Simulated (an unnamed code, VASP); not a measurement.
LiBeAl: VASP beside the unnamed code

File INCAR:

```
PREC = Accurate
ENCUT = 600
EDIFF = 1E-7
ISMEAR = 0
SIGMA = 0.1
LREAL = F
LASPH = T
NELM = 100
ALGO = Normal
ISIF = 3
LWAVE = F
LCHARG = F
GGA = PE
IBRION = 2
NSW = 90
EDIFFG = -0.04
```

The input KPOINTS:

```
regular mesh
0
Gamma
  6 6 4
```

The input POSCAR:

```
LiBeAl
1.0
    2.9198950400      0.0000000000      0.0000000000
   -1.4599475200      2.5287032800      0.0000000000
    0.0000000000      0.0000000000      6.2091272200
Li Be Al
1 1 1
Direct
    0.6666666700      0.3333333300      0.6659011200
    0.0000000000      0.0000000000      0.0000000000
    0.3333333300      0.6666666700      0.2892918500
```

Input for the unnamed code:

```yaml
crystal:
  lattice:
    - [2.91989504, 0.0, 0.0]
    - [-1.45994752, 2.52870328, 0.0]
    - [0.0, 0.0, 6.20912722]
  atoms:
    - { symbol: Li, position: [0.66666667, 0.33333333, 0.66590112] }
    - { symbol: Be, position: [0.0, 0.0, 0.0] }
    - { symbol: Al, position: [0.33333333, 0.66666667, 0.28929185] }
basis:
  ecutwfc: 420
kpoints:
  mp_grid: { grid: [6, 6, 4] }
hamiltonian:
  xc: pbe
scf:
  occupations: { method: gaussian, width: 0.1 }
  lower_state_search: "off"
output:
  forces: true
  stress: true
  eigenvalues: true
relax:
  adjacent_minimum: "off"
  f_tol: 0.04
  max_steps: 70
  cell: { stress_tol: 0.4 }
```

Alike in both runs: task relaxation of cell and atoms; functional PBE; k mesh 6 × 6 × 4; occupations gaussian, width 0.1 eV; no spin polarisation.

|  | VASP | unnamed code |
| --- | --- | --- |
| version | VASP 6.6.1 | unnamed code |
| potentials or method | VASP PAW PBE potentials, release 64 (Li_sv, Be, Al) | scalar-relativistic, plane waves, PAW |
| plane-wave cutoff (eV) | 600 | 420 |
| valence electrons in the cell | 8 | 8 |

```csv
,VASP,unnamed code,unnamed code less VASP
"gap on the k mesh at the Fermi level, each at its own relaxed structure (eV)",none,none,-
relaxed volume (Å³/atom),13.71,13.74,+0.022
relaxed cell length with the largest relative difference (Å),6.416,6.432,+0.0155
energy change over the relaxation (meV/atom),-76,-75,+1.1
```

A gap of «none» marks a metal or a gap that the smearing closes.

Caveats: the k mesh is coarse (spacing up to 0.41 Å⁻¹), so the values aren't converged; the cutoff is under 1.25 times the usual one of these potentials, so pressure, stress and relaxed cells hold a basis-set (Pulay) error (VASP).

Run times:

- unnamed code: 13 s of wall time on 1 thread of an Intel Xeon at 2.7 GHz, started by `dft run input.yaml --threads 1 --pin off --max-ram 2560MiB --backend cpu --events-out ev --progress --plain --runs-dir out`.

Each time is that of a single run on a host shared with other jobs, which can slow it. The unnamed code's time covers its whole relaxation, of 5 steps. The unnamed code was a development build. These times show the scale of the cost.
